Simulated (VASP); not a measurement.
A VASP 6.6.1 single-point calculation on CaTiO₃

INCAR

```
LCHARG = .FALSE.
LDAUU = 0 6.0 0
PREC = Accurate
LMAXMIX = 4
ISIF = 2
LWAVE = .FALSE.
ISMEAR = -1
NELM = 120
LREAL = .FALSE.
GGA = PE
IVDW = 11
LDAU = .TRUE.
LDAUL = -1 2 -1
ENCUT = 520
LASPH = .TRUE.
NBANDS = 28
LDAUTYPE = 2
SIGMA = 0.02
LDAUJ = 0 0 0
IBRION = -1
NSW = 0
EDIFF = 1E-9
```

KPOINTS

```
KPOINTS created by Atomic Simulation Environment
0
Gamma
6 6 6
0 0 0
```

POSCAR

```
Ca Ti O
 1.0000000000000000
     3.8520182937086798   -0.0000000000000000   -0.0000000000000000
    -0.0000000000000000    3.8520182937086798   -0.0000000000000000
    -0.0000000000000000   -0.0000000000000000    3.8520182937086798
 Ca  Ti  O
   1   1   3
Cartesian
  0.0000000000000000 -0.0000000000000000 -0.0000000000000000
  1.9260091468543399  1.9260091468543399  1.9260091468543399
  1.9260091468543399  1.9260091468543399 -0.0000000000000000
  1.9260091468543399 -0.0000000000000000  1.9260091468543399
 -0.0000000000000000  1.9260091468543399  1.9260091468543399
```

The recommended PBE PAW datasets give the neutral cell 40 valence electrons.

Command

```
mpirun -np 1 vasp_std
```

**Question.** How does this run end, and what does it give?

**Answer.** It converged. Results: gap between bands v and c on the k mesh 2.75 eV; least direct gap on the k mesh 3.31 eV; pressure 8.9 GPa. Band v is the last that the valence electrons fill when counted band by band, and c is the next.

OSZICAR

```
N       E                     dE             d eps       ncg     rms          rms(c)
DAV:   1     0.490253025195E+03    0.49025E+03   -0.20954E+04  1120   0.161E+03
DAV:   2     0.949735921549E+01   -0.48076E+03   -0.46392E+03  1244   0.471E+02
DAV:   3    -0.444047621734E+02   -0.53902E+02   -0.53018E+02  1668   0.150E+02
DAV:   4    -0.470177690779E+02   -0.26130E+01   -0.26087E+01  1584   0.305E+01
DAV:   5    -0.470898900151E+02   -0.72121E-01   -0.72098E-01  1540   0.468E+00    0.253E+01
DAV:   6    -0.355443247213E+02    0.11546E+02   -0.52916E+01  1504   0.696E+01    0.762E+00
DAV:   7    -0.359636801494E+02   -0.41936E+00   -0.59606E+00  1516   0.137E+01    0.563E+00
DAV:   8    -0.360283188431E+02   -0.64639E-01   -0.14665E+00  1448   0.696E+00    0.164E+00
DAV:   9    -0.359839153444E+02    0.44403E-01   -0.38264E-01  1564   0.334E+00    0.946E-01
DAV:  10    -0.360007360694E+02   -0.16821E-01   -0.15381E-01  1404   0.421E+00    0.103E+00
DAV:  11    -0.359882022191E+02    0.12534E-01   -0.59477E-02  1432   0.252E+00    0.118E-01
DAV:  12    -0.359884758364E+02   -0.27362E-03   -0.27166E-03  1664   0.346E-01    0.107E-01
DAV:  13    -0.359884313258E+02    0.44511E-04   -0.33884E-04  1440   0.195E-01    0.308E-02
DAV:  14    -0.359884221613E+02    0.91645E-05   -0.59742E-05  1704   0.570E-02    0.779E-03
DAV:  15    -0.359884221159E+02    0.45384E-07   -0.95927E-06  1524   0.177E-02    0.579E-03
DAV:  16    -0.359884220541E+02    0.61827E-07   -0.73108E-07  1416   0.578E-03    0.313E-03
DAV:  17    -0.359884219626E+02    0.91467E-07   -0.44843E-07  1504   0.644E-03    0.733E-04
DAV:  18    -0.359884219312E+02    0.31440E-07   -0.65828E-08  1668   0.181E-03    0.193E-04
DAV:  19    -0.359884219099E+02    0.21249E-07   -0.65972E-09  1296   0.503E-04    0.341E-04
DAV:  20    -0.359884219061E+02    0.37867E-08   -0.53913E-09  1180   0.408E-04    0.601E-05
DAV:  21    -0.359884219063E+02   -0.11414E-09   -0.19954E-10   756   0.144E-04
   1 F= -.36838281E+02 E0= -.36838281E+02  d E =-.129885E-12
```

On sound settings PBE gives a gap of 1.91 eV on its mesh and a pressure of 4.8 GPa for the intended cell.

The VASP run behind this (5 atoms in its input) needed 45 s on one MPI rank of Intel Xeon Platinum 8488C. The host was shared with other jobs.
